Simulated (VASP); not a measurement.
Calculation: LDA (Ceperley-Alder, Perdew-Zunger), VASP's LDA PAW potentials (set 64) (plane waves; VASP).

A VASP calculation is set up with these files.

**KPOINTS**
```
Regular mesh
0
Gamma
13 13 7
0 0 0
```

**POSCAR**
```
Mg3Sb2
1
    4.5028936632     0.0000000000     0.0000000000
   -2.2514468316     3.8996198455    -0.0000000000
    0.0000000000    -0.0000000000     7.1032691043
Mg Sb
3 2
Direct
  1.0000000000   0.0000000000   0.0000000000
  0.3333330000   0.6666670000   0.3673139335
  0.6666670000   0.3333330000   0.6326860665
  0.3333330000   0.6666670000   0.7758683426
  0.6666670000   0.3333330000   0.2241316574
```

### INCAR
```
! general
SYSTEM =Mg3Sb2
PREC   =Accurate
ENCUT  =400
LREAL  =.False.
LASPH  =.True.
NBANDS =36

! electronic loop
EDIFF  =1E-7
NELM   =100
ALGO   =Normal
LMAXMIX=4

! smearing
ISMEAR =0
SIGMA  =0.01

! output
LWAVE  =.False.
LCHARG =.False.
NEDOS  =1001

! other
LOPTICS=.True.
CSHIFT =0.1
```

POTCAR, in this order: Mg Sb (LDA.64 set). Program: vasp_std.

Task: What will the output report for the number of irreducible k-points (NKPTS), largest plane-wave count, number of space-group operations, FFT grid (NGX, NGY, NGZ)?

Result: 
The number of irreducible k-points (NKPTS) is 126, the largest plane-wave count is 2309 and the number of space-group operations comes out as 12. The FFT grid (NGX, NGY, NGZ) is 30 × 30 × 48.

The structure comes from a computed database's Mg3Sb2 entry (P-3m1); how it stands against other phases isn't given here. It was relaxed first.
